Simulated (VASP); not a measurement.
All values below come from HSE06 screened hybrid, VASP's PBE PAW potentials (set 64) (plane waves; VASP).

The input files of a VASP run:

File KPOINTS:
```
kpoints
0
Gamma
 1 1 1
0 0 0
```

**POSCAR**
```
Be atom
1
   12.0000000000     0.0000000000     0.0000000000
    0.0000000000    12.5000000000     0.0000000000
    0.0000000000     0.0000000000    13.0000000000
Be
1
Direct
  0.0000000000   0.0000000000   0.0000000000
```

### INCAR
```
SYSTEM = Be atom
PREC = Normal
ENCUT = 520
EDIFF = 1E-6
NELM = 200
ALGO = All
LREAL = .FALSE.
LASPH = .TRUE.
ISMEAR = 0
SIGMA = 0.01
GGA = PE
HFSCREEN = 0.2
AEXX = 0.25
LHFCALC = .TRUE.
PRECFOCK = Fast
ISYM = 0
ISPIN = 2
MAGMOM = 0
LORBIT = 10
LWAVE = .FALSE.
LCHARG = .FALSE.
NUPDOWN = 0
```

POTCAR, in this order: Be (PBE.64 set). Program: vasp_gam. Read from the step before: WAVECAR.

Output of the run:

### OSZICAR
```
       N       E                     dE             d eps       ncg     rms           ort
SDA:   1    -0.114003062943E+00   -0.11400E+00    0.00000E+00     5   0.252E-02   0.000E+00
CGA:   2    -0.114885965058E+00   -0.88290E-03   -0.88241E-03     5   0.237E-03   0.288E-05
CGA:   3    -0.114983439285E+00   -0.97474E-04   -0.98070E-04     5   0.348E-04  -0.318E-05
CGA:   4    -0.114998637945E+00   -0.15199E-04   -0.15460E-04     5   0.793E-05  -0.122E-05
CGA:   5    -0.115001836983E+00   -0.31990E-05   -0.31988E-05     5   0.187E-05   0.504E-08
CGA:   6    -0.115002437633E+00   -0.60065E-06   -0.59337E-06     5   0.174E-06   0.164E-06
   1 F= -.11500244E+00 E0= -.11500244E+00  d E =-.148089E-14  mag=     0.0000
```

**OUTCAR**
```
------------------------ aborting loop because EDIFF is reached ----------------------------------------
  volume of cell :     1950.00
      direct lattice vectors                 reciprocal lattice vectors
    12.000000000  0.000000000  0.000000000     0.083333333  0.000000000  0.000000000
     0.000000000 12.500000000  0.000000000     0.000000000  0.080000000  0.000000000
     0.000000000  0.000000000 13.000000000     0.000000000  0.000000000  0.076923077
 POSITION                                       TOTAL-FORCE (eV/Angst)
 -----------------------------------------------------------------------------------
      0.00000      0.00000      0.00000        -0.000000      0.000000     -0.000000
 -----------------------------------------------------------------------------------
    total drift:                               -0.000000      0.000000     -0.000000
  FREE ENERGIE OF THE ION-ELECTRON SYSTEM (eV)
  ---------------------------------------------------
  free  energy   TOTEN  =        -0.1150024376 eV

  energy  without entropy=       -0.1150024376  energy(sigma->0) =       -0.11500244

  exchange ACFDT corr.  =        -0.00000000  see jH, gK, PRB 81, 115126

 total charge

# of ion       s       p       d       tot
------------------------------------------
    1        0.672   0.000   0.000   0.672

 magnetization (x)

# of ion       s       p       d       tot
------------------------------------------
    1        0.000  -0.000   0.000   0.000
```
(Selected blocks of OUTCAR.)

The atom is in its closed-shell 2s² singlet ground state.

The cell is a free atom in a box.
